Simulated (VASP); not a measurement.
KI (rock salt), at 1.04 of the tabulated volume:

```
CELL_PARAMETERS angstrom
      0.00000     3.58152     3.58152
      3.58152     0.00000     3.58152
      3.58152     3.58152     0.00000
ATOMIC_POSITIONS crystal
  K  0.00000 0.00000 0.00000
  I  0.50000 0.50000 0.50000
```

The lowest empty band near Γ, direction [100], from PBE with spin-orbit coupling in VASP (PAW); its two spin partners are averaged. The gap over the points computed is 3.56 eV, and the next band on that side lies 2.63 eV away at the edge.

Run with 400 eV cut-off, 7×7×7 Γ-centred mesh, Gaussian smearing of 0.050 eV, potentials K_sv I.

```json
[
 {"distance from the edge in k (1/Å)": "0.018", "distance in energy (meV)": "3.6"},
 {"distance from the edge in k (1/Å)": "0.025", "distance in energy (meV)": "7.1"},
 {"distance from the edge in k (1/Å)": "0.035", "distance in energy (meV)": "13.9"},
 {"distance from the edge in k (1/Å)": "0.050", "distance in energy (meV)": "28.2"},
 {"distance from the edge in k (1/Å)": "0.070", "distance in energy (meV)": "54.8"}
]
```

**Question.** Fit a parabola, E = ħ²k²/2m* (ħ²/2m0 = 3.810 eV Å²), by least squares in E and predict the row at 0.095 1/Å. On which side of it should the computed level lie?

**Answer.** The parabola's electron mass is m* = 0.340 m0, and so 101.2 meV. The computed level should lie below it, since the band rises more slowly than a parabola farther from the edge. The run gave 99.3 meV, -1.9 meV from the fit.

Left out are points under 3 meV from the edge, since the levels carry 0.1 meV, and points farther than half the way to the next band.

The compound is KI in the rock salt structure. The cell was not relaxed at this level.
